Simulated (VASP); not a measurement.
A 63-atom supercell of ZnSe (zinc blende) holds Zn vacancy in charge state -1. It is relaxed twice, with the total moment held at 1 and at 3 μB. Calculation: PBE GGA, VASP's PBE PAW potentials (set 64) (plane waves; VASP). Numerical set-up: PREC = Normal, LREAL = Auto, ISYM = 0, NELECT = 565.0, EDIFF = 1E-5, 400 eV cut-off, 1×1×1 Γ-centred mesh, Gaussian smearing of 0.050 eV, potentials Zn Se.

The cell is charged, with a uniform compensating background. The supercell is sampled at Γ alone, which is coarse: total energies, pressure and levels can be off, energies of defects by several tenths of an eV.

### Question
Which spin state lies lower, and by how much?

### Answer
The state with 1 μB lies lower, by 1.08 eV. Holding 3 μB lifts an electron across the gap into the lowest conduction level, so this is not a mere spin flip within the vacancy's own levels. In both runs the smearing fills near-degenerate vacancy levels fractionally, so a Jahn–Teller distortion that localizes the hole may be missed.

The cell is a supercell with a defect, built from ZnSe (zinc blende).
